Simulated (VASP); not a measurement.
All values below come from PBE GGA with spin-orbit coupling, VASP's PBE PAW potentials (set 64) (plane waves; VASP).

A VASP calculation is set up with these files.

File KPOINTS:
```
Automatic
0
G
 13 13 13
```

**POSCAR**
```
BRh
1
    0.0000000000     2.2520630000     2.2520630000
    2.2520630000     0.0000000000     2.2520630000
    2.2520630000     2.2520630000     0.0000000000
B Rh
1 1
Direct
  0.0000000000   0.0000000000   0.0000000000
  0.5000000000   0.5000000000   0.5000000000
```

**INCAR**
```
! general
SYSTEM     = BRh
PREC       = Accurate
ENCUT      = 520
LREAL      = F
LASPH      = T

! electronic loop
EDIFF      = 1E-6
NELM       = 100
ALGO       = Normal
LMAXMIX    = 4

! smearing
ISMEAR     = 1
SIGMA      = 0.1

! functional
GGA        = PE
GGA_COMPAT = F

! spin
MAGMOM     = 6*0
LSORBIT    = T

! ions
ISIF       = 2

! output
LWAVE      = F
LCHARG     = F
```

POTCAR, in this order: B Rh_pv (PBE.64 set). Program: vasp_ncl.

Output

### OUTCAR
```
 ion  position               nearest neighbor table
   1  0.000  0.000  0.000-   2 2.25   2 2.25   2 2.25   2 2.25   2 2.25   2 2.25
   2  0.500  0.500  0.500-   1 2.25   1 2.25   1 2.25   1 2.25   1 2.25   1 2.25
  LATTYP: Found a face centered cubic cell.
 ALAT       =     4.5041260000
 Subroutine PRICEL returns:
 Original cell was already a primitive cell.
 Subroutine GETGRP returns: Found 48 space group operations
The static configuration has the point symmetry O_h .
The dynamic configuration has the point symmetry O_h .
The overall configuration has the point symmetry O_h .
 Subroutine INISYM returns: Found 48 space group operations
 Subroutine IBZKPT returns following result:
 Found     84 irreducible k-points:

 Following reciprocal coordinates:
            Coordinates               Weight
  0.000000  0.000000  0.000000      1.000000
  0.076923  0.000000  0.000000      8.000000
  0.153846  0.000000  0.000000      8.000000
  0.230769  0.000000  0.000000      8.000000
  0.307692  0.000000  0.000000      8.000000
  0.384615  0.000000  0.000000      8.000000
  0.461538  0.000000  0.000000      8.000000
  0.076923  0.076923  0.000000      6.000000
  0.153846  0.076923  0.000000     24.000000
  0.230769  0.076923  0.000000     24.000000
  0.307692  0.076923  0.000000     24.000000
  0.384615  0.076923  0.000000     24.000000
  0.461538  0.076923  0.000000     24.000000
 -0.461538  0.076923  0.000000     24.000000
 -0.384615  0.076923  0.000000     24.000000
 -0.307692  0.076923  0.000000     24.000000
 -0.230769  0.076923  0.000000     24.000000
 -0.153846  0.076923  0.000000     24.000000
 -0.076923  0.076923  0.000000     12.000000
  0.153846  0.153846  0.000000      6.000000
  0.230769  0.153846  0.000000     24.000000
  0.307692  0.153846  0.000000     24.000000
  0.384615  0.153846  0.000000     24.000000
  0.461538  0.153846  0.000000     24.000000
 -0.461538  0.153846  0.000000     24.000000
 -0.384615  0.153846  0.000000     24.000000
 -0.307692  0.153846  0.000000     24.000000
 -0.230769  0.153846  0.000000     24.000000
 -0.153846  0.153846  0.000000     12.000000
  0.230769  0.230769  0.000000      6.000000
  0.307692  0.230769  0.000000     24.000000
  0.384615  0.230769  0.000000     24.000000
  0.461538  0.230769  0.000000     24.000000
 -0.461538  0.230769  0.000000     24.000000
 -0.384615  0.230769  0.000000     24.000000
 -0.307692  0.230769  0.000000     24.000000
 -0.230769  0.230769  0.000000     12.000000
  0.307692  0.307692  0.000000      6.000000
  0.384615  0.307692  0.000000     24.000000
  0.461538  0.307692  0.000000     24.000000
   k-points           NKPTS =     84   k-points in BZ     NKDIM =     84   number of bands    NBANDS=     26
   number of dos      NEDOS =    301   number of ions     NIONS =      2
   total plane-waves  NPLWV =  13824
   dimension x,y,z NGX =    24 NGY =   24 NGZ =   24
   dimension x,y,z NGXF=    48 NGYF=   48 NGZF=   48
   ions per type =               1   1
   PREC   = accura    normal or accurate (medium, high low for compatibility)
   ISTART =      0    job   : 0-new  1-cont  2-samecut
   ICHARG =      2    charge: 1-file 2-atom 10-const
   ISPIN  =      1    spin polarized calculation?
   LNONCOLLINEAR =      T non collinear calculations
   LSORBIT =      T    spin-orbit coupling
   INIWAV =      1    electr: 0-lowe 1-rand  2-diag
   ENCUT  =  520.0 eV  38.22 Ry    6.18 a.u.   5.92  5.92  5.92*2*pi/ulx,y,z
   NELM   =    100;   NELMIN=  2; NELMDL= -5     # of ELM steps
   EDIFF  = 0.1E-05   stopping-criterion for ELM
   LREAL  =      F    real-space projection
   NLSPLINE    = F    spline interpolate recip. space projectors
...
```

File OSZICAR:
```
       N       E                     dE             d eps       ncg     rms          rms(c)
DAV:   1     0.178284658077E+03    0.17828E+03   -0.10994E+04  4384   0.150E+03
DAV:   2    -0.100380048703E+02   -0.18832E+03   -0.18260E+03  4898   0.441E+02
DAV:   3    -0.151627365554E+02   -0.51247E+01   -0.50427E+01  4930   0.775E+01
DAV:   4    -0.152047607682E+02   -0.42024E-01   -0.41978E-01  4748   0.707E+00
DAV:   5    -0.152052866962E+02   -0.52593E-03   -0.52589E-03  4746   0.812E-01    0.145E+01
DAV:   6    -0.145552834305E+02    0.65000E+00   -0.58646E+00  4584   0.330E+01    0.566E+00
DAV:   7    -0.141032785754E+02    0.45200E+00   -0.13936E+00  4528   0.159E+01    0.315E+00
DAV:   8    -0.141050241489E+02   -0.17456E-02   -0.53894E-02  4572   0.203E+00    0.146E+00
DAV:   9    -0.141027400348E+02    0.22841E-02   -0.44305E-03  4532   0.825E-01    0.354E-01
DAV:  10    -0.141027142174E+02    0.25817E-04   -0.31260E-04  4586   0.155E-01    0.513E-02
DAV:  11    -0.141027159486E+02   -0.17312E-05   -0.50395E-05  4694   0.749E-02    0.149E-02
DAV:  12    -0.141027120385E+02    0.39101E-05   -0.84368E-06  4602   0.373E-02    0.491E-03
DAV:  13    -0.141027113236E+02    0.71491E-06   -0.47335E-07  2526   0.848E-03
   1 F= -.14102711E+02 E0= -.14102619E+02  d E =-.277183E-03  mag=     0.0000     0.0000     0.0000
```

File OUTCAR:
```
------------------------ aborting loop because EDIFF is reached ----------------------------------------
  FORCE on cell =-STRESS in cart. coord.  units (eV):
  Direction    XX          YY          ZZ          XY          YZ          ZX
  --------------------------------------------------------------------------------------
  Total       -2.3001670     -2.3001670     -2.3001670      0.0000000      0.0000000      0.0000000
  in kB     -161.3237655   -161.3237655   -161.3237655      0.0000000      0.0000000      0.0000000
  external PRESSURE =    -161.3237655 kB  Pullay stress =       0.0000000 kB
  volume of cell :       22.84
      direct lattice vectors                 reciprocal lattice vectors
     0.000000000  2.252063000  2.252063000    -0.222018656  0.222018656  0.222018656
     2.252063000  0.000000000  2.252063000     0.222018656 -0.222018656  0.222018656
     2.252063000  2.252063000  0.000000000     0.222018656  0.222018656 -0.222018656
 POSITION                                       TOTAL-FORCE (eV/Angst)
 -----------------------------------------------------------------------------------
      0.00000      0.00000      0.00000         0.000000     -0.000000     -0.000000
      2.25206      2.25206      2.25206        -0.000000      0.000000      0.000000
 -----------------------------------------------------------------------------------
    total drift:                               -0.000000     -0.000000     -0.000000
  FREE ENERGIE OF THE ION-ELECTRON SYSTEM (eV)
  ---------------------------------------------------
  free  energy   TOTEN  =       -14.1027113236 eV

  energy  without entropy=      -14.1024341407  energy(sigma->0) =      -14.10261893

 Ion:    1  E_soc:     -0.0000565

 Ion:    2  E_soc:     -0.3066159
```
(Selected blocks of OUTCAR.)

The structure was generated: BRh was put into the rocksalt type (Fm-3m), which need not be its known phase. The cell was not relaxed at this level. The run is one of a series of settings (GGA_COMPAT = .FALSE., LSORBIT = .TRUE., MAGMOM = 0 0 0 0 0 0, program vasp_ncl against the base run), some of them coarse on purpose.
